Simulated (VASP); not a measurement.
VASP runs on I (atoms displaced from the space group 64 structure) share one base input (PBE GGA, plane waves, VASP's PBE PAW potentials (set 64)) and change the settings named in each case.

INCAR:
```
! general
SYSTEM  = I
PREC    = Accurate
ENCUT   = 300
LREAL   = .FALSE.   ! projection in real space or not
LASPH   = .TRUE.

! electronic loop
EDIFF   = 1E-6
NELM    = 100   ! most electronic steps
ALGO    = Normal   ! blocked Davidson
LMAXMIX = 4   ! l cut-off of mixed one-centre charges

! smearing
ISMEAR  = 0   ! Gaussian
SIGMA   = 0.05   ! width (eV)

! functional
GGA     = PE   ! PBE

! ions
ISIF    = 2

! output
LWAVE   = .FALSE.
LCHARG  = .FALSE.
```

POSCAR:
```
I
1
    2.3950000000    -3.6350000000     0.0000000000
    2.3950000000     3.6350000000     0.0000000000
    0.0000000000     0.0000000000     9.7900000000
I
4
Direct
  0.8427600000   0.8386630000   0.8850020000
  0.6633590000   0.6602970000   0.3820250000
  0.3442770000   0.3501650000   0.6162250000
  0.1496040000   0.1508750000   0.1167470000
```

### KPOINTS
```
Automatic mesh
0
Gamma
5 5 2
0 0 0
```

POTCAR, in this order: I (PBE.64 set). Program: vasp_std.

```json
[
 {"change": "base run", "E(σ→0) (eV/atom)": "-1.4841", "pressure (GPa)": "0.97", "largest force (eV/Å)": "0.610", "−TS (eV)": "0.0000"},
 {"change": "EDIFF = 1E-09, ENCUT = 420, KPOINTS 7×7×3 Γ-centred mesh", "E(σ→0) (eV/atom)": "-1.4851", "pressure (GPa)": "0.96", "largest force (eV/Å)": "0.613", "−TS (eV)": "0.0000"},
 {"change": "ENCUT = 210, KPOINTS 8×8×8 Γ-centred mesh", "E(σ→0) (eV/atom)": "-1.4829", "pressure (GPa)": "0.87", "largest force (eV/Å)": "0.628", "−TS (eV)": "0.0000"},
 {"change": "EDIFF = 1E-03, ENCUT = 150, ISMEAR = -1, SIGMA = 0.2, KPOINTS 2×2×2 Γ-centred mesh", "E(σ→0) (eV/atom)": "-1.3856", "pressure (GPa)": "1.21", "largest force (eV/Å)": "0.474", "−TS (eV)": "-0.1295"},
 {"change": "ENCUT = 150, KPOINTS 4×4×4 Γ-centred mesh shifted by (0.5, 0.5, 0.5)", "E(σ→0) (eV/atom)": "-1.4832", "pressure (GPa)": "0.19", "largest force (eV/Å)": "0.669", "−TS (eV)": "0.0000"},
 {"change": "ENCUT = 150, ISMEAR = -1, SIGMA = 0.2, KPOINTS 8×8×8 Γ-centred mesh", "E(σ→0) (eV/atom)": "-1.4763", "pressure (GPa)": "0.30", "largest force (eV/Å)": "0.698", "−TS (eV)": "-0.0895"},
 {"change": "ENCUT = 240, ISMEAR = 1, SIGMA = 0.272, KPOINTS 6×6×6 Γ-centred mesh", "E(σ→0) (eV/atom)": "-1.4835", "pressure (GPa)": "0.91", "largest force (eV/Å)": "0.625", "−TS (eV)": "0.0315"},
 {"change": "AEXX = 0.2, AGGAC = 0.81, AGGAX = 0.72, ALDAC = 0.19, GGA = B3, HFRCUT = -1, ISYM = 3, LHFCALC = .TRUE., PRECFOCK = Fast, KPOINTS 4×4×4 Γ-centred mesh", "E(σ→0) (eV/atom)": "-1.8474", "pressure (GPa)": "?", "largest force (eV/Å)": "?", "−TS (eV)": "0.0000"},
 {"change": "AEXX = 0.25, HFSCREEN = 0.2, ISYM = 3, LHFCALC = .TRUE., PRECFOCK = Fast, KPOINTS 2×2×2 Γ-centred mesh", "E(σ→0) (eV/atom)": "-1.9700", "pressure (GPa)": "0.72", "largest force (eV/Å)": "0.500", "−TS (eV)": "0.0000"}
]
```

**Question.** What belongs in the gaps?

**Answer.** 
- AEXX = 0.2, AGGAC = 0.81, AGGAX = 0.72, ALDAC = 0.19, GGA = B3, HFRCUT = -1, ISYM = 3, LHFCALC = .TRUE., PRECFOCK = Fast, KPOINTS 4×4×4 Γ-centred mesh, pressure (GPa): 1.87
- AEXX = 0.2, AGGAC = 0.81, AGGAX = 0.72, ALDAC = 0.19, GGA = B3, HFRCUT = -1, ISYM = 3, LHFCALC = .TRUE., PRECFOCK = Fast, KPOINTS 4×4×4 Γ-centred mesh, largest force (eV/Å): 0.310

Energies of different potentials or functionals have different zeros. Unless said otherwise, spin-orbit coupling is left out, though it shifts the bands of the heavy elements here.

Left out are runs that ran out of time, are held back, or changed the cell or the kind of run, fixed moments of cells without a moment, rows past the twelfth, gaps on odd meshes, pressures of charged cells and columns that move by less than the noise.

The structure is a typed I crystal. The cell was not relaxed at this level, its atoms were moved at random.
